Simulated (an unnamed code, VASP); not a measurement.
**SnGe in two plane-wave programs**

Aim: how closely do two programs agree when they are given the same cell, functional and k mesh? The cell is generated by rule, not measured, and may not be a known phase. The cell is taken from a series of runs on this material, whose earlier steps may have relaxed, scaled, displaced or heated it; both programs get it as it stands.

Main program and level: unnamed code; plane waves, with VASP 6.6.1 beside it; PBEsol.

The structure was built from a prototype and need not be the compound's stable phase.

## (1) The structure

The structure is cubic, space group Fm-3m (No. 225). Conventional cell: a = 5.704 Å, b = 5.704 Å, c = 5.704 Å, α = 90.00°, β = 90.00°, γ = 90.00°. Ge has 6 Sn at 2.85 Å nearest. Sn has 6 Ge at 2.85 Å nearest. Farther neighbours are not listed.

As a file:

```cif
data_structure
_symmetry_space_group_name_H-M 'Fm-3m'
_symmetry_Int_Tables_number 225
_cell_length_a 5.7042
_cell_length_b 5.7042
_cell_length_c 5.7042
_cell_angle_alpha 90.000
_cell_angle_beta 90.000
_cell_angle_gamma 90.000
_cell_volume 185.60
loop_
_atom_site_label
_atom_site_type_symbol
_atom_site_symmetry_multiplicity
_atom_site_Wyckoff_symbol
_atom_site_fract_x
_atom_site_fract_y
_atom_site_fract_z
_atom_site_occupancy
Ge1 Ge 4 a 0.00000 0.00000 0.00000 1
Sn1 Sn 4 b 0.50000 0.00000 0.00000 1
```

## (2) VASP: zone-centre phonons, PBEsol

Second derivatives magnify differences that forces hide, and they need a tight electronic threshold.

Lines of VASP's logs that name or quote its potential files are left out.

File INCAR:

```
SYSTEM = SnGe
PREC = Accurate
ENCUT = 500
EDIFF = 1E-08
NELM = 120
ISMEAR = 1
SIGMA = 0.2
LREAL = .FALSE.
ALGO = Normal
GGA = PS
NBANDS = 20
LORBIT = 11
LWAVE = .FALSE.
LCHARG = .FALSE.
ISIF = 2
IBRION = 8
LASPH = .TRUE.
GGA_COMPAT = .FALSE.
KPAR = 2
```

File POSCAR:

```
SnGe
1.0
    0.0000000000      2.8520754066      2.8520754066
    2.8520754066      0.0000000000      2.8520754066
    2.8520754066      2.8520754066      0.0000000000
Ge Sn
1 1
Direct
    0.0000000000      0.0000000000      0.0000000000
    0.5000000000      0.5000000000      0.5000000000
```

File KPOINTS:

```
Automatic mesh
0
Gamma
12 12 12
0 0 0
```

The projector-augmented-wave data sets are Ge_d and Sn_d (PBE family, release 64).

Run with:

```
$ mpirun -np 2 vasp_std
```

Numbers of over 12 decimals in the logs are rounded to 6 here.

What it wrote:

```text
[banner, memory and clock lines left out]
running    2 mpi-ranks, on    1 nodes
 distrk:  each k-point on    1 cores,    2 groups
 distr:  one band on    1 cores,    1 groups

 POSCAR found type information on POSCAR GeSn
 POSCAR found :  2 types and       2 ions
|                                                                             |
|               ----> ADVICE to this user running VASP <----                  |
|                                                                             |
|     You enforced a specific xc type in the INCAR file but a different       |
|     [... a line on the potential file left out ...]
|     I HOPE YOU KNOW WHAT YOU ARE DOING!                                     |
|                                                                             |

 LDA part: xc-table for (Slater+PW92), standard interpolation
 POSCAR, INCAR and KPOINTS ok, starting setup
 FFT: planning ... GRIDC
 FFT: planning ... GRID_SOFT
 FFT: planning ... GRID
 WAVECAR not read
 entering main loop
       N       E                     dE             d eps       ncg     rms          rms(c)
DAV:   1     0.190779298012E+03    0.19078E+03   -0.14450E+04  3084   0.309E+03
DAV:   2     0.168681850029E+02   -0.17391E+03   -0.16992E+03  2900   0.549E+02
DAV:   3    -0.811589368545E+01   -0.24984E+02   -0.24785E+02  3256   0.149E+02
DAV:   4    -0.897974534601E+01   -0.86385E+00   -0.86237E+00  3308   0.305E+01
DAV:   5    -0.900039465217E+01   -0.20649E-01   -0.20648E-01  3356   0.497E+00    0.244E+00
DAV:   6    -0.895288253228E+01    0.47512E-01   -0.69141E-02  3400   0.355E+00    0.134E+00
DAV:   7    -0.894215875655E+01    0.10724E-01   -0.33498E-02  3652   0.233E+00    0.248E-01
DAV:   8    -0.894142970834E+01    0.72905E-03   -0.33115E-03  3296   0.759E-01    0.486E-02
DAV:   9    -0.894144655544E+01   -0.16847E-04   -0.18681E-04  3804   0.164E-01    0.338E-02
DAV:  10    -0.894144609519E+01    0.46025E-06   -0.13728E-05  4012   0.512E-02    0.968E-03
DAV:  11    -0.894144565603E+01    0.43916E-06   -0.17250E-06  3824   0.206E-02    0.163E-03
DAV:  12    -0.894144554460E+01    0.11143E-06   -0.39373E-07  3836   0.860E-03    0.793E-04
DAV:  13    -0.894144554609E+01   -0.14843E-08   -0.43819E-08  3292   0.320E-03
   1 F= -.89414455E+01 E0= -.89410214E+01  d E =-.127235E-02
 Linear response reoptimize wavefunctions to high precision
DAV:   1    -0.894144555341E+01   -0.73251E-08   -0.16153E-09  2280   0.435E-04
DAV:   2    -0.894144555343E+01   -0.17280E-10   -0.33405E-10  1768   0.217E-04
 Linear response DOF=           2
 Linear response progress:
  Degree of freedom:   1/  2
       N       E                     dE             d eps       ncg     rms          rms(c)
RMM:   1    -0.187289110898E+00   -0.18729E+00    0.72677E+00  8872   0.415E+01
RMM:   2    -0.194933033696E+00   -0.76439E-02   -0.10683E-02 12450   0.754E-01    0.444E-02
RMM:   3    -0.195080491451E+00   -0.14746E-03   -0.78360E-04 12610   0.198E-01    0.274E-02
RMM:   4    -0.195173384925E+00   -0.92893E-04   -0.11319E-04 13153   0.769E-02    0.454E-03
RMM:   5    -0.195160104272E+00    0.13281E-04   -0.15683E-05 12121   0.245E-02    0.256E-03
RMM:   6    -0.195163619470E+00   -0.35152E-05   -0.24730E-06 13140   0.967E-03    0.709E-04
RMM:   7    -0.195163991360E+00   -0.37189E-06   -0.40884E-07 12837   0.385E-03    0.379E-04
RMM:   8    -0.195164846798E+00   -0.85544E-06   -0.27461E-07 12739   0.184E-03    0.966E-05
RMM:   9    -0.195164702196E+00    0.14460E-06   -0.23765E-06 13359   0.903E-04    0.832E-05
RMM:  10    -0.195164842513E+00   -0.14032E-06   -0.26229E-06 13477   0.480E-04    0.459E-05
RMM:  11    -0.195165094655E+00   -0.25214E-06   -0.19069E-06 12995   0.276E-04    0.262E-05
RMM:  12    -0.195165489186E+00   -0.39453E-06   -0.13524E-06 12924   0.179E-04    0.261E-05
RMM:  13    -0.195165254682E+00    0.23450E-06   -0.96268E-07 12931   0.117E-04    0.163E-05
RMM:  14    -0.195165290243E+00   -0.35561E-07   -0.66298E-07 13320   0.788E-05    0.143E-05
RMM:  15    -0.195165313746E+00   -0.23503E-07   -0.44323E-07 12673   0.604E-05    0.134E-05
RMM:  16    -0.195165329214E+00   -0.15468E-07   -0.30877E-07 12199   0.492E-05    0.126E-05
RMM:  17    -0.195165573057E+00   -0.24384E-06   -0.24374E-07 14487   0.556E-05    0.193E-05
RMM:  18    -0.195165456827E+00    0.11623E-06   -0.12856E-07 12773   0.432E-05    0.292E-06
RMM:  19    -0.195165472746E+00   -0.15919E-07   -0.11135E-07 11845   0.367E-05    0.488E-06
RMM:  20    -0.195165424905E+00    0.47841E-07   -0.97354E-08 13540   0.371E-05    0.207E-06
RMM:  21    -0.195165433863E+00   -0.89581E-08   -0.65852E-08 10307   0.338E-05    0.102E-06
 first order change of Fermi-energy   0.40770E-03
 force on displaced ion       1 direction 1 :  -3.089   0.000   0.000
 Linear response progress:
  Degree of freedom:   2/  2
       N       E                     dE             d eps       ncg     rms          rms(c)
RMM:   1    -0.211781137802E+00   -0.21178E+00    0.56240E-01  7711   0.896E+00
RMM:   2    -0.217530493434E+00   -0.57494E-02   -0.16459E-02 12148   0.960E-01    0.590E-02
RMM:   3    -0.217754814281E+00   -0.22432E-03   -0.23547E-03 12594   0.366E-01    0.227E-02
RMM:   4    -0.217727771388E+00    0.27043E-04   -0.33472E-04 13079   0.156E-01    0.146E-02
RMM:   5    -0.217728396453E+00   -0.62507E-06   -0.66801E-05 12798   0.738E-02    0.423E-03
RMM:   6    -0.217730606305E+00   -0.22099E-05   -0.11634E-05 12797   0.299E-02    0.214E-03
RMM:   7    -0.217732492527E+00   -0.18862E-05   -0.25497E-06 13047   0.134E-02    0.125E-03
RMM:   8    -0.217733121006E+00   -0.62848E-06   -0.39396E-07 12964   0.617E-03    0.816E-04
RMM:   9    -0.217733726607E+00   -0.60560E-06   -0.71325E-08 13180   0.277E-03    0.167E-04
RMM:  10    -0.217733971887E+00   -0.24528E-06    0.99025E-08 13276   0.136E-03    0.280E-05
RMM:  11    -0.217733988849E+00   -0.16962E-07    0.57302E-08 13272   0.677E-04    0.268E-05
RMM:  12    -0.217733982569E+00    0.62806E-08    0.12231E-07 12942   0.364E-04    0.239E-05
RMM:  13    -0.217733984256E+00   -0.16874E-08    0.85422E-08 11790   0.216E-04    0.311E-05
 first order change of Fermi-energy  -0.20797E-03
 force on displaced ion       2 direction 1 :  -3.069   0.000   0.000
 Linear response finished
```

Parts of OUTCAR (step 2):

```text
ion  position               nearest neighbor table
   1  0.000  0.000  0.000-   2 2.85   2 2.85   2 2.85   2 2.85   2 2.85   2 2.85
   2  0.500  0.500  0.500-   1 2.85   1 2.85   1 2.85   1 2.85   1 2.85   1 2.85

  LATTYP: Found a face centered cubic cell.
 ALAT       =     5.7041508132

 Subroutine GETGRP returns: Found 48 space group operations
 (whereof 48 operations were pure point group operations)

The static configuration has the point symmetry O_h .

 Found     72 irreducible k-points:

   k-points           NKPTS =     72   k-points in BZ     NKDIM =     72   number of bands    NBANDS=     20

   dimension x,y,z NGX =    30 NGY =   30 NGZ =   30
   dimension x,y,z NGXF=    60 NGYF=   60 NGZF=   60

   ENCUT  =  500.0 eV  36.75 Ry    6.06 a.u.   7.35  7.35  7.35*2*pi/ulx,y,z

   NELECT =      28.0000    total number of electrons

 k-points in reciprocal lattice and weights: Automatic mesh
   0.00000000  0.00000000  0.00000000       0.001
   0.08333333  0.00000000  0.00000000       0.005
   0.16666667  0.00000000  0.00000000       0.005
   0.25000000  0.00000000  0.00000000       0.005
   0.33333333  0.00000000  0.00000000       0.005
   0.41666667  0.00000000  0.00000000       0.005
   0.50000000  0.00000000  0.00000000       0.002
   0.08333333  0.08333333  0.00000000       0.003
   0.16666667  0.08333333  0.00000000       0.014
[...]
-0.33333333  0.50000000  0.16666667       0.007
  -0.25000000  0.50000000  0.25000000       0.003

 average (electrostatic) potential at core
       1 -71.7641       2 -99.6203

  Total       -0.0154904     -0.0154904     -0.0154904      0.0000000      0.0000000     -0.0000000
  in kB       -0.5348855     -0.5348855     -0.5348855      0.0000000      0.0000000     -0.0000000
  external PRESSURE =      -0.5348855 kB  Pullay stress =       0.0000000 kB

  energy-cutoff  :      500.00
  volume of cell :       46.40
      direct lattice vectors                 reciprocal lattice vectors
     0.000000000  2.852075407  2.852075407    -0.175310933  0.175310933  0.175310933
     2.852075407  0.000000000  2.852075407     0.175310933 -0.175310933  0.175310933
     2.852075407  2.852075407  0.000000000     0.175310933  0.175310933 -0.175310933

 POSITION                                       TOTAL-FORCE (eV/Angst)
 -----------------------------------------------------------------------------------
      0.00000      0.00000      0.00000         0.000000      0.000000     -0.000000
      2.85208      2.85208      2.85208        -0.000000     -0.000000      0.000000
 -----------------------------------------------------------------------------------
    total drift:                                0.000000      0.000000      0.000000

 Eigenvectors and eigenvalues of the dynamical matrix
 ----------------------------------------------------

   1 f  =    4.088322 THz    25.687686 2PiTHz  136.371750 cm-1    16.907934 meV
             X         Y         Z           dx          dy          dz
      0.000000  0.000000  0.000000    -0.788678    0.000000    0.000000
      2.852075  2.852075  2.852075     0.614806    0.000000    0.000000

   2 f  =    4.088322 THz    25.687686 2PiTHz  136.371750 cm-1    16.907934 meV
             X         Y         Z           dx          dy          dz
      0.000000  0.000000  0.000000     0.000000    0.788678    0.000000
      2.852075  2.852075  2.852075     0.000000   -0.614806    0.000000

   3 f  =    4.088322 THz    25.687686 2PiTHz  136.371750 cm-1    16.907934 meV
             X         Y         Z           dx          dy          dz
      0.000000  0.000000  0.000000     0.000000    0.000000    0.788678
      2.852075  2.852075  2.852075     0.000000    0.000000   -0.614806

   4 f/i=    0.006467 THz     0.040636 2PiTHz    0.215730 cm-1     0.026747 meV
             X         Y         Z           dx          dy          dz
      0.000000  0.000000  0.000000     0.000000   -0.614806    0.000000
      2.852075  2.852075  2.852075     0.000000   -0.788678    0.000000

   5 f/i=    0.006467 THz     0.040636 2PiTHz    0.215730 cm-1     0.026747 meV
             X         Y         Z           dx          dy          dz
      0.000000  0.000000  0.000000    -0.614806    0.000000    0.000000
      2.852075  2.852075  2.852075    -0.788678    0.000000    0.000000

   6 f/i=    0.006467 THz     0.040636 2PiTHz    0.215730 cm-1     0.026747 meV
             X         Y         Z           dx          dy          dz
      0.000000  0.000000  0.000000     0.000000    0.000000   -0.614806
      2.852075  2.852075  2.852075     0.000000    0.000000   -0.788678

 ELASTIC MODULI CONTR FROM IONIC RELAXATION (kBar)
 Direction    XX          YY          ZZ          XY          YZ          ZX
 --------------------------------------------------------------------------------
 XX           0.0000      0.0000      0.0000      0.0000      0.0000      0.0000
 YY           0.0000      0.0000      0.0000      0.0000      0.0000      0.0000
 ZZ           0.0000      0.0000      0.0000      0.0000      0.0000      0.0000
 XY           0.0000      0.0000      0.0000      0.0000      0.0000      0.0000
 YZ           0.0000      0.0000      0.0000      0.0000      0.0000      0.0000
 ZX           0.0000      0.0000      0.0000      0.0000      0.0000      0.0000
 --------------------------------------------------------------------------------
```

(Part 1 of 2 ends here.)

[Lines on the potential files, build, host, timing and source positions are cut from VASP's logs without a mark.]

[Logs are printed without paths, hosts, clocks, repeated set-up lines and the standing remarks that a program may print on its own settings, such as how far it seeks lower states.]

[Hosts, paths, dates, database ids (printed as entryN), source tags and the programs' standing remarks are cut or masked in the printed files.]

[VASP runs that did not converge can be left out without a line of their own.]
